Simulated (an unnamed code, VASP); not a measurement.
# Cross-check of GeCl2 between VASP and the unnamed code, part 2 of 2

Wanted: the spread between two codes on one cell, functional and k mesh. The cell is generated by rule, not measured, and may not be a known phase. The two relaxations start from unlike cells of this crystal (the structure described is the unnamed code's start), so only their ends are compared.

VASP 6.6.1 and the unnamed code.

So far: Set-up; the unnamed code: relaxation of cell and atoms, PBEsol, pair 1; VASP: relaxation of cell and atoms, PBEsol, pair 1; Comparison.

### 5. VASP: relaxation of cell and atoms, PBEsol, pair 2

Level of this step: PBEsol; plane waves and PAW (Ge_d, Cl); invented cell (VASP).

The relaxed volume is the usual yardstick between codes: in a stiff, nearly cubic crystal its relative difference is about their pressure difference at one cell divided by the bulk modulus. Its start cell is another than that of the pair before, and may be another structure of the material.

Input file INCAR:

```
SYSTEM = GeCl2
PREC = Accurate
ENCUT = 500
EDIFF = 1E-07
NELM = 120
ISMEAR = 0
SIGMA = 0.02
LREAL = .FALSE.
ALGO = Normal
GGA = PS
NBANDS = 20
LORBIT = 11
LWAVE = .FALSE.
LCHARG = .FALSE.
ISIF = 3
IBRION = 2
NSW = 80
EDIFFG = -0.005
LASPH = .TRUE.
GGA_COMPAT = .FALSE.
NELMIN = 4
EFERMI = MIDGAP
KPAR = 2
```

Input file POSCAR:

```
GeCl2
1.0
    3.8472133035      0.0000000048      0.0000000000
   -1.9236071435      3.3317844239      0.0000000000
    0.0000000000      0.0000000000      6.2071887596
Ge Cl
1 2
Direct
    0.0000000000      0.0000000000      0.0000000000
    0.3333333333      0.6666666667      0.2370231108
    0.6666666667      0.3333333333      0.7629768892
```

Input file KPOINTS:

```
Automatic mesh
0
Gamma
9 9 4
0 0 0
```

The projector-augmented-wave data sets are Ge_d and Cl (PBE family, release 64).

Run with:

```
$ mpirun -np 2 vasp_std
```

Numbers of over 12 decimals in the logs are rounded to 6 here.

The log of the run:

```text
[banner, memory and clock lines left out]
running    2 mpi-ranks, on    1 nodes
[...]
[... a notice as in an earlier step ...]

 LDA part: xc-table for (Slater+PW92), standard interpolation
 POSCAR, INCAR and KPOINTS ok, starting setup
[...]
entering main loop
       N       E                     dE             d eps       ncg     rms          rms(c)
DAV:   1     0.237973224905E+03    0.23797E+03   -0.13260E+04  2044   0.235E+03
DAV:   2     0.206359708598E+02   -0.21734E+03   -0.20793E+03  2044   0.598E+02
DAV:   3    -0.101595639566E+02   -0.30796E+02   -0.30535E+02  2032   0.137E+02
DAV:   4    -0.114277547080E+02   -0.12682E+01   -0.12665E+01  2056   0.323E+01
[...]
DAV:  12    -0.111780541572E+02   -0.17087E-05   -0.55435E-06  2112   0.132E-02    0.594E-03
DAV:  13    -0.111780545274E+02   -0.37016E-06   -0.83278E-07  1916   0.741E-03    0.245E-03
DAV:  14    -0.111780544897E+02    0.37681E-07   -0.15227E-07  1588   0.260E-03
   1 F= -.11178054E+02 E0= -.11178054E+02  d E =-.111781E+02
[...]
N       E                     dE             d eps       ncg     rms          rms(c)
DAV:   1    -0.111781111536E+02   -0.56626E-04   -0.10852E-03  2212   0.381E-01    0.443E-02
DAV:   2    -0.111780716192E+02    0.39534E-04   -0.77493E-05  2260   0.104E-01    0.207E-02
DAV:   3    -0.111780602033E+02    0.11416E-04   -0.22539E-05  2464   0.582E-02    0.872E-03
DAV:   4    -0.111780598741E+02    0.32920E-06   -0.15677E-06  2432   0.102E-02    0.487E-03
DAV:   5    -0.111780600078E+02   -0.13366E-06   -0.28089E-07  2068   0.620E-03    0.989E-04
DAV:   6    -0.111780600841E+02   -0.76297E-07   -0.41230E-08  1024   0.218E-03
   2 F= -.11178060E+02 E0= -.11178060E+02  d E =-.559438E-05
 trial-energy change:   -0.000006  1 .order   -0.000006   -0.000009   -0.000003
 step:   1.6044(harm=  1.6044)  dis= 0.00027  next Energy=   -11.178062 (dE=-0.722E-05)
 reached required accuracy - stopping structural energy minimisation
```

Parts of OUTCAR (step 5):

```text
  Total        0.0050837      0.0050837     -0.0112191     -0.0000000      0.0000000     -0.0000000
  in kB        0.1024148      0.1024148     -0.2260160     -0.0000000      0.0000000     -0.0000000
  external PRESSURE =      -0.0070621 kB  Pullay stress =       0.0000000 kB

 POSITION                                       TOTAL-FORCE (eV/Angst)
 -----------------------------------------------------------------------------------
     -1.92353      3.33165     -0.00000        -0.000000     -0.000000      0.000000
     -0.00000      2.22110      1.47056         0.000000     -0.000000      0.000309
      1.92353      1.11055      4.73446        -0.000000      0.000000     -0.000309
 -----------------------------------------------------------------------------------
    total drift:                               -0.000000      0.000000     -0.000000

  FREE ENERGIE OF THE ION-ELECTRON SYSTEM (eV)
  ---------------------------------------------------
  free  energy   TOTEN  =       -11.1780600841 eV

  energy  without entropy=      -11.1780600841  energy(sigma->0) =      -11.17806008

[... 1 part as in an earlier step ...]

[... 3 further parts left out ...]
[key lines of the parts left out:]
E-fermi :   2.3346
```

### 6. The unnamed code: relaxation of cell and atoms, PBEsol, pair 2

Its own start cell and the same functional, mesh and smearing now go to the unnamed code, which takes its cutoff from its data sets.

The two relaxations start from unlike cells of this crystal, so only their ends are compared.

Input file input.yaml:

```yaml
crystal:
  lattice:
    - [3.8790710142, 0.0, 0.0]
    - [-1.9395355071, 3.3593740414, 0.0]
    - [0.0, 0.0, 6.2993688566]
  atoms:
    - { symbol: Ge, position: [0.0, 0.0, 0.0] }
    - { symbol: Cl, position: [0.3333333333, 0.6666666667, 0.2310143712] }
    - { symbol: Cl, position: [0.6666666667, 0.3333333333, 0.7689856288] }
kpoints:
  mp_grid: { grid: [9, 9, 4] }
hamiltonian:
  xc: pbesol
scf:
  occupations: { method: gaussian, width: 0.02 }
output:
  forces: true
  stress: true
  eigenvalues: true
  write_density: true
  write_potential: true
  elf: true
  volumetric_format: npy
relax:
  adjacent_minimum: "off"
  f_tol: 0.005
  max_steps: 80
  cell: { stress_tol: 0.05 }
```

Run with:

```
$ dft run input.yaml --threads 4 --pin off --max-ram 7168MiB --backend cpu --events-out ev --progress --plain --runs-dir out
```

The log of the run:

```text
[...]
Crystal: 3 atoms, lattice volume = 82.089 Å³
Basis set: ecut = 420 eV, 1641 PW (Γ), exchange–correlation on 54×54×90 points (8 copies of the dense FFT grid, shifted against one another)
Bands: 18, of which v1, the nominal top of the filled ones, is band 14 counted from 1 (13 counted from 0)
Symmetry: 12 space group operations
[...]
k-points: 43 of 324
[...]
--- Relaxed structure (3 steps of the walk, 3 accepted, 1 SCFs on fresh bases) ---
[...]
cell:  # Å, volume = 80.8774 Å³
    - [3.851801, 0, 0]
    - [-1.925901, 3.335758, -9.678419131195433e-19]
    - [0, -1.814859890711603e-18, 6.294613]
  atoms:
    - { symbol: Ge, position: [0, 0, 0] }
    - { symbol: Cl, position: [0.333333, 0.666667, 0.233193] }
    - { symbol: Cl, position: [0.666667, 0.333333, 0.766807] }
[key lines of the parts left out:]
SCF converged after 4 iterations
Free energy (F): -6377.369199 eV
Fermi energy:    3.942702 eV
P = ⅓ Tr σ = -0.0050 GPa (-0.050 kbar)
```

Elapsed: 4.9 s, on 4 threads of Arm Neoverse V1, shared host; peak memory 0.41 GiB.

### 7. Comparison

Compared:

```csv
quantity,unnamed code,VASP,difference
volume (Å³),80.88,79.53,+1.69 %
"edge a after relaxation, in the typed setting (Å)",3.852,3.847,+0.12 %
"edge c after relaxation, in the typed setting (Å)",6.295,6.205,+1.44 %
```

### 8. What came out

```
difference in volume (relaxation of cell and atoms, PBEsol, pair 1) : 2.9 %
difference in volume (relaxation of cell and atoms, PBEsol, pair 2) : 1.7 %
```

In words: The difference in volume is 2.9 % (relaxation of cell and atoms, PBEsol, pair 1), beyond the 1.2 % picked in this series as the mark of a large difference, as far as the stopping tolerances let one tell. What causes the difference of the relaxation of cell and atoms, PBEsol, pair 1 pair stays open here. What causes the difference of the relaxation of cell and atoms, PBEsol, pair 2 pair stays open here. 2 further pairs of this series are not shown here. Such differences can come from data sets, numerical settings and the points named under the comparisons, not from the functional's error against experiment.

[Lines on the potential files, build, host, timing and source positions are cut from VASP's logs without a mark.]

[Logs are printed without paths, hosts, clocks, repeated set-up lines and the standing remarks that a program may print on its own settings, such as how far it seeks lower states.]

[Hosts, paths, dates, database ids (printed as entryN), source tags and the programs' standing remarks are cut or masked in the printed files.]

[VASP runs that did not converge can be left out without a line of their own.]
